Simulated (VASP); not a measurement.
OSZICAR of a VASP run on NbP (relaxed from the zinc blende structure, space group F-43m):

File OSZICAR:
```
       N       E                     dE             d eps       ncg     rms          rms(c)
DAV:   1     0.987017740153E+02    0.98702E+02   -0.79304E+03   966   0.103E+03
DAV:   2    -0.944540713040E+01   -0.10815E+03   -0.10564E+03  1130   0.316E+02
DAV:   3    -0.158506429654E+02   -0.64052E+01   -0.62924E+01  1458   0.640E+01
DAV:   4    -0.162274970592E+02   -0.37685E+00   -0.37409E+00  1425   0.153E+01
DAV:   5    -0.162439212652E+02   -0.16424E-01   -0.16394E-01  1531   0.256E+00    0.689E+00
DAV:   6    -0.144214945625E+02    0.18224E+01   -0.10469E+01  1426   0.212E+01    0.350E+00
DAV:   7    -0.143632800589E+02    0.58215E-01   -0.79607E-01  1410   0.736E+00    0.157E+00
DAV:   8    -0.143620217593E+02    0.12583E-02   -0.42970E-02  1299   0.181E+00    0.316E-01
DAV:   9    -0.143619320836E+02    0.89676E-04   -0.60854E-03  1434   0.688E-01    0.180E-01
DAV:  10    -0.143621221794E+02   -0.19010E-03   -0.45620E-04  1191   0.199E-01    0.710E-02
DAV:  11    -0.143621191817E+02    0.29977E-05   -0.10266E-04  1608   0.826E-02    0.685E-03
DAV:  12    -0.143621202155E+02   -0.10338E-05   -0.72496E-06  1253   0.264E-02    0.322E-03
DAV:  13    -0.143621202873E+02   -0.71770E-07   -0.12978E-06   724   0.109E-02
   1 F= -.14362120E+02 E0= -.14362538E+02  d E =-.143621E+02
       N       E                     dE             d eps       ncg     rms          rms(c)
DAV:   1    -0.660257278459E+02   -0.51664E+02   -0.14884E+03   990   0.524E+02    0.612E+01
DAV:   2    -0.212037284540E+02    0.44822E+02   -0.82295E+01  1075   0.128E+02    0.200E+01
DAV:   3    -0.144353268557E+02    0.67684E+01   -0.54245E+01  1712   0.771E+01    0.172E+01
DAV:   4    -0.152329591415E+02   -0.79763E+00   -0.10207E+01  1525   0.358E+01    0.446E+00
DAV:   5    -0.148357618726E+02    0.39720E+00   -0.17087E+00  1800   0.154E+01    0.270E+00
DAV:   6    -0.148981665140E+02   -0.62405E-01   -0.11182E+00  1820   0.113E+01    0.191E+00
DAV:   7    -0.149340736930E+02   -0.35907E-01   -0.98280E-02  1473   0.235E+00    0.519E-01
DAV:   8    -0.149367790871E+02   -0.27054E-02   -0.10915E-02  1288   0.120E+00    0.132E-01
DAV:   9    -0.149368478343E+02   -0.68747E-04   -0.25405E-03  1610   0.485E-01    0.935E-02
DAV:  10    -0.149367786575E+02    0.69177E-04   -0.37095E-04  1478   0.205E-01    0.277E-02
DAV:  11    -0.149367782020E+02    0.45556E-06   -0.26799E-05  1101   0.606E-02    0.382E-03
DAV:  12    -0.149367777900E+02    0.41200E-06   -0.26954E-06   970   0.189E-02
   2 F= -.14936778E+02 E0= -.14936513E+02  d E =-.574658E+00
       N       E                     dE             d eps       ncg     rms          rms(c)
DAV:   1    -0.229465025824E+02   -0.80097E+01   -0.21607E+02  1135   0.218E+02    0.162E+01
DAV:   2    -0.173272259202E+02    0.56193E+01   -0.49256E+01  1498   0.834E+01    0.991E+00
DAV:   3    -0.158463941237E+02    0.14808E+01   -0.25209E+00  1208   0.124E+01    0.428E+00
DAV:   4    -0.156413709377E+02    0.20502E+00   -0.25319E+00  1472   0.105E+01    0.199E+00
DAV:   5    -0.156688703351E+02   -0.27499E-01   -0.11751E-01  1148   0.275E+00    0.161E+00
DAV:   6    -0.157477753292E+02   -0.78905E-01   -0.85533E-02  1684   0.262E+00    0.657E-01
DAV:   7    -0.157558737153E+02   -0.80984E-02   -0.26404E-02  1707   0.153E+00    0.297E-01
DAV:   8    -0.157560037777E+02   -0.13006E-03   -0.11246E-03  1171   0.298E-01    0.244E-01
DAV:   9    -0.157559201989E+02    0.83579E-04   -0.46460E-04  1326   0.291E-01    0.822E-02
DAV:  10    -0.157559306647E+02   -0.10466E-04   -0.25762E-04  1406   0.112E-01    0.419E-02
DAV:  11    -0.157559330197E+02   -0.23549E-05   -0.65580E-06  1214   0.254E-02    0.340E-02
DAV:  12    -0.157559414305E+02   -0.84108E-05   -0.30713E-06  1035   0.260E-02    0.168E-02
DAV:  13    -0.157559451828E+02   -0.37523E-05   -0.52202E-06  1110   0.309E-02    0.869E-03
DAV:  14    -0.157559451368E+02    0.46024E-07   -0.52073E-07   530   0.760E-03
   3 F= -.15755945E+02 E0= -.15755730E+02  d E =-.139382E+01
       N       E                     dE             d eps       ncg     rms          rms(c)
DAV:   1    -0.157651980215E+02   -0.92528E-02   -0.23078E-01  1120   0.690E+00    0.638E-01
DAV:   2    -0.157579407483E+02    0.72573E-02   -0.29801E-02  1248   0.220E+00    0.234E-01
DAV:   3    -0.157569504880E+02    0.99026E-03   -0.31581E-03  1562   0.514E-01    0.814E-02
DAV:   4    -0.157570001066E+02   -0.49619E-04   -0.83229E-04  1738   0.199E-01    0.580E-02
DAV:   5    -0.157570793532E+02   -0.79247E-04   -0.74391E-05  1532   0.778E-02    0.335E-02
DAV:   6    -0.157571310355E+02   -0.51682E-04   -0.12077E-04  1580   0.734E-02    0.638E-03
DAV:   7    -0.157571308962E+02    0.13934E-06   -0.59976E-06  1116   0.249E-02
   4 F= -.15757131E+02 E0= -.15756923E+02  d E =-.139501E+01
       N       E                     dE             d eps       ncg     rms          rms(c)
DAV:   1    -0.157652151815E+02   -0.80841E-02   -0.24072E-01  1120   0.706E+00    0.656E-01
DAV:   2    -0.157576418539E+02    0.75733E-02   -0.31050E-02  1248   0.226E+00    0.240E-01
DAV:   3    -0.157566041540E+02    0.10377E-02   -0.33306E-03  1583   0.531E-01    0.835E-02
DAV:   4    -0.157566548746E+02   -0.50721E-04   -0.84220E-04  1703   0.199E-01    0.585E-02
DAV:   5    -0.157567416045E+02   -0.86730E-04   -0.95917E-05  1580   0.865E-02    0.334E-02
DAV:   6    -0.157567909846E+02   -0.49380E-04   -0.11276E-04  1644   0.715E-02    0.582E-03
DAV:   7    -0.157567904017E+02    0.58292E-06   -0.71358E-06  1190   0.279E-02
   5 F= -.15756790E+02 E0= -.15756590E+02  d E =-.139467E+01
       N       E                     dE             d eps       ncg     rms          rms(c)
DAV:   1    -0.157737606759E+02   -0.16970E-01   -0.48579E-01  1125   0.100E+01    0.914E-01
DAV:   2    -0.157587089477E+02    0.15052E-01   -0.65312E-02  1279   0.325E+00    0.343E-01
DAV:   3    -0.157565588162E+02    0.21501E-02   -0.60502E-03  1583   0.719E-01    0.117E-01
DAV:   4    -0.157565906324E+02   -0.31816E-04   -0.19053E-03  1671   0.300E-01    0.841E-02
DAV:   5    -0.157567151535E+02   -0.12452E-03   -0.13652E-04  1328   0.103E-01    0.492E-02
DAV:   6    -0.157568013601E+02   -0.86207E-04   -0.35830E-04  1639   0.124E-01    0.158E-02
DAV:   7    -0.157567993310E+02    0.20291E-05   -0.10442E-05  1055   0.349E-02    0.323E-03
DAV:   8    -0.157567995946E+02   -0.26356E-06   -0.69534E-07   620   0.108E-02
   6 F= -.15756800E+02 E0= -.15756588E+02  d E =-.919287E-05
       N       E                     dE             d eps       ncg     rms          rms(c)
DAV:   1    -0.157613770769E+02   -0.45777E-02   -0.11979E-01  1125   0.498E+00    0.459E-01
DAV:   2    -0.157576089097E+02    0.37682E-02   -0.15556E-02  1253   0.159E+00    0.168E-01
DAV:   3    -0.157570968730E+02    0.51204E-03   -0.16421E-03  1618   0.371E-01    0.584E-02
DAV:   4    -0.157571226813E+02   -0.25808E-04   -0.39391E-04  1695   0.134E-01    0.408E-02
DAV:   5    -0.157571707681E+02   -0.48087E-04   -0.59778E-05  1660   0.654E-02    0.233E-02
DAV:   6    -0.157571947878E+02   -0.24020E-04   -0.41187E-05  1634   0.452E-02    0.355E-03
DAV:   7    -0.157571947762E+02    0.11644E-07   -0.43285E-06  1162   0.234E-02
   7 F= -.15757195E+02 E0= -.15756989E+02  d E =-.404374E-03
```

Which electronic solver shows in the log?

It is blocked Davidson (ALGO = Normal, or the opening steps of other solvers). The INCAR had ALGO = Normal.

Can the final energy be trusted as converged?

The run converged. It stopped with EDIFF = 1E-6, NELM = 100, NSW = 60 and EDIFFG = -0.01 after 7 ionic steps (PBE GGA, plane waves, VASP's PBE PAW potentials (set 64)). Energy and stress use the plane-wave basis of the starting cell.

The structure was generated: NbP was put into the zinc blende type (F-43m), which need not be its known phase. This run relaxes it. Symmetry was kept, so distortions that lower it aren't found.
